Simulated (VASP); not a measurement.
Calculation: revTPSS meta-GGA, VASP's PBE PAW potentials (set 64) (plane waves; VASP).

The input files of a VASP run:

INCAR:
```
ALGO  =  All
EDIFF  =  1E-6
ENCUT  =  520
ISMEAR  =  0
ISPIN  =  2
ISYM  =  0
LASPH  =  .TRUE.
LCHARG  =  .FALSE.
LMAXMIX  =  4
LMIXTAU  =  .TRUE.
LORBIT  =  10
LREAL  =  .FALSE.
LWAVE  =  .FALSE.
MAGMOM  =  0
METAGGA  =  RTPSS
NELM  =  200
NUPDOWN  =  0
PREC  =  Normal
SIGMA  =  0.01
SYSTEM  =  Sr atom
```

**POSCAR**
```
Sr atom
1
   12.0000000000     0.0000000000     0.0000000000
    0.0000000000    12.5000000000     0.0000000000
    0.0000000000     0.0000000000    13.0000000000
Sr
1
Direct
  0.0000000000   0.0000000000   0.0000000000
```

### KPOINTS
```
K-points
0
gamma
  1 1 1
0 0 0
```

POTCAR, in this order: Sr_sv (PBE.64 set). Program: vasp_gam. Read from the step before: WAVECAR.

What VASP printed:

OSZICAR:
```
       N       E                     dE             d eps       ncg     rms           ort
SDA:   1     0.981366771927E+01    0.98137E+01    0.00000E+00     9   0.626E-01   0.000E+00
CGA:   2     0.979029269901E+01   -0.23375E-01   -0.21998E-01     9   0.180E-01   0.631E-02
CGA:   3     0.978738235041E+01   -0.29103E-02   -0.33611E-02     9   0.633E-02   0.397E-02
CGA:   4     0.978508363460E+01   -0.22987E-02   -0.22852E-02     9   0.417E-02   0.161E-03
CGA:   5     0.978431542914E+01   -0.76821E-03   -0.76723E-03     9   0.175E-02   0.161E-04
CGA:   6     0.978390751404E+01   -0.40792E-03   -0.50265E-03     9   0.980E-03  -0.152E-03
CGA:   7     0.978368010325E+01   -0.22741E-03   -0.22382E-03     9   0.549E-03   0.215E-04
CGA:   8     0.978355315230E+01   -0.12695E-03   -0.12741E-03     9   0.199E-03  -0.869E-04
CGA:   9     0.978350588374E+01   -0.47269E-04   -0.41037E-04     9   0.996E-04  -0.319E-05
CGA:  10     0.978348037629E+01   -0.25507E-04   -0.27559E-04     9   0.504E-04  -0.156E-04
SDA:  11     0.978309264474E+01   -0.38773E-03   -0.32555E-03     9   0.254E-02   0.215E-04
 trl  12     0.978345744386E+01    0.36480E-03   -0.33655E-04     9   0.254E-02  -0.211E-03
CGA:  13     0.978347363216E+01    0.38099E-03   -0.33655E-04     9   0.269E-04  -0.581E-04
SDA:  14     0.978342929462E+01   -0.44338E-04   -0.23889E-03     9   0.393E-04   0.105E-04
SDA:  15     0.978342928880E+01   -0.58167E-08   -0.10956E-06     9   0.398E-04   0.393E-04
SDA:  16     0.978316844323E+01   -0.26085E-03   -0.24980E-04     9   0.361E-02  -0.318E-04
 trl  17     0.978349458399E+01    0.32614E-03   -0.52531E-04     9   0.361E-02  -0.401E-03
CGA:  18     0.978346927080E+01    0.30083E-03   -0.52531E-04     9   0.160E-04  -0.142E-03
CGA:  19     0.978340355919E+01   -0.65712E-04   -0.72841E-04     9   0.711E-04   0.403E-06
 trl  20     0.978340356127E+01    0.20874E-08    0.13478E-04     9   0.729E-04   0.729E-04
SDA:  21     0.978340355978E+01    0.59538E-09    0.13478E-04     9   0.590E-04   0.729E-04
SDA:  22     0.978227353303E+01   -0.11300E-02   -0.11300E-02     9   0.155E-01   0.722E-04
SDA:  23     0.978154282212E+01   -0.73071E-03   -0.77452E-03     9   0.744E-02   0.107E-01
 trl  24     0.978154318346E+01    0.36134E-06   -0.62728E-06     9   0.744E-02   0.744E-02
SDA:  25     0.978154323283E+01    0.41071E-06   -0.62728E-06     9   0.628E-02   0.743E-02
   1 F= 0.97815432E+01 E0= 0.97815432E+01  d E =-.327399E-88  mag=     0.0000
```

### OUTCAR
```
------------------------ aborting loop because EDIFF is reached ----------------------------------------
  FORCE on cell =-STRESS in cart. coord.  units (eV):
  Direction    XX          YY          ZZ          XY          YZ          ZX
  --------------------------------------------------------------------------------------
  Total       -0.0364856     -0.0251619     -0.0176979     -0.0000676      0.0000887      0.0000019
  in kB       -0.0299776     -0.0206738     -0.0145411     -0.0000556      0.0000729      0.0000015
  external PRESSURE =      -0.0217308 kB  Pullay stress =       0.0000000 kB
  volume of cell :     1950.00
      direct lattice vectors                 reciprocal lattice vectors
    12.000000000  0.000000000  0.000000000     0.083333333  0.000000000  0.000000000
     0.000000000 12.500000000  0.000000000     0.000000000  0.080000000  0.000000000
     0.000000000  0.000000000 13.000000000     0.000000000  0.000000000  0.076923077
 POSITION                                       TOTAL-FORCE (eV/Angst)
 -----------------------------------------------------------------------------------
      0.00000      0.00000      0.00000         0.000034      0.000015      0.000123
 -----------------------------------------------------------------------------------
    total drift:                                0.000034      0.000015      0.000123
  FREE ENERGIE OF THE ION-ELECTRON SYSTEM (eV)
  ---------------------------------------------------
  free  energy   TOTEN  =         9.7815432328 eV

  energy  without entropy=        9.7815432328  energy(sigma->0) =        9.78154323

 total charge

# of ion       s       p       d       tot
------------------------------------------
    1        2.137   5.703   0.000   7.840

 magnetization (x)

# of ion       s       p       d       tot
------------------------------------------
    1       -0.000  -0.000  -0.000  -0.000
```
(Selected blocks of OUTCAR.)

**OUTCAR**
```
 val. band max:       -3.3947479032   @ k =   0.0000   0.0000   0.0000

 cond. band min:      -1.1121039941   @ k =   0.0000   0.0000   0.0000


 Fermi energy:        -3.2554601272

 spin component 1

 k-point     1 :       0.0000    0.0000    0.0000
  band No.  band energies     occupation
      1     -41.4511      1.00000
      2     -23.1066      1.00000
      3     -23.1065      1.00000
      4     -23.1063      1.00000
      5      -3.3947      1.00000
      6      -1.1121      0.00000
      7      -1.1012      0.00000
      8      -1.0925      0.00000
      9      -1.0170      0.00000

 Fermi energy:        -3.2554601272

 spin component 2

 k-point     1 :       0.0000    0.0000    0.0000
  band No.  band energies     occupation
      1     -41.4512      1.00000
      2     -23.1075      1.00000
      3     -23.1067      1.00000
      4     -23.1066      1.00000
      5      -3.3954      1.00000
      6      -1.1015      0.00000
      7      -1.0312      0.00000
      8      -1.0423      0.00000
      9      -1.0138      0.00000
```

The filled levels are those of the closed-shell singlet, the ground state of Sr. The SCF loop stopped on a small energy change while the residual (rms) was still large, soon after much larger drops in energy, so the total energy is not converged as tightly as EDIFF suggests.

The cell is a free atom in a box.
